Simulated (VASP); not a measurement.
Given:

```xyz
3
Lattice="0.0000 2.5105 2.5105 2.5105 0.0000 2.5105 2.5105 2.5105 0.0000" Properties=species:S:1:pos:R:3 pbc="T T T"
Hf     0.0000     0.0000     0.0000
O      1.2552     1.2552     1.2552
O      3.7657     3.7657     3.7657
```

These are PBEsol GGA, VASP's PBE PAW potentials (set 64) (plane waves; VASP) values and carry that method's errors. Settings: 600 eV cut-off, 10×10×10 Γ-centred mesh, Gaussian smearing of 0.050 eV, potentials Hf_pv O.

Stress in GPa, positive for a compressed cell; the cube axes lie along x, y and z, and the ions stay on their sites.

| strain | σxx | σyy | σzz |
|---|---|---|---|
| none | -0.34 | -0.34 | -0.34 |
| εxx = +0.5 %, εyy = +0.5 % | -3.78 | -3.78 | -1.40 |
| εxx = -0.5 %, εyy = -0.5 % | 3.26 | 3.26 | 0.79 |
| εxx = +1.0 %, εyy = +1.0 % | -7.08 | -7.08 | -2.37 |
| εxx = -1.0 %, εyy = -1.0 % | 7.03 | 7.03 | 2.01 |
| εxx = +1.5 %, εyy = +1.5 % | -10.22 | -10.22 | -3.28 |
| εxx = -1.5 %, εyy = -1.5 % | 10.96 | 10.96 | 3.33 |
| εxx = +2.0 %, εyy = +2.0 % | -13.23 | -13.23 | -4.12 |
| εxx = -2.0 %, εyy = -2.0 % | 15.08 | 15.08 | 4.73 |

Problem. Fit C11 and C12 to these rows, and predict the stress for εxx = -3.0 %, εyy = -3.0 %.

Solution. Least squares on Δσ_i = −C11 ε_i − C12 (ε_j + ε_k) over all components shown gives C11 = 597 GPa and C12 = 110 GPa, and so σxx, σyy, σzz = 20.86, 20.86, 6.28 GPa. The run gave 23.87, 23.87, 7.84 GPa; the difference holds the non-linear terms and numerical noise.

Left out are shears, moved atoms, failed runs and, from the fit, strains over 2.0 %.

The compound is HfO2 in the fluorite structure, the high-temperature cubic form, which is unstable at 0 K; the monoclinic form is the stable one.
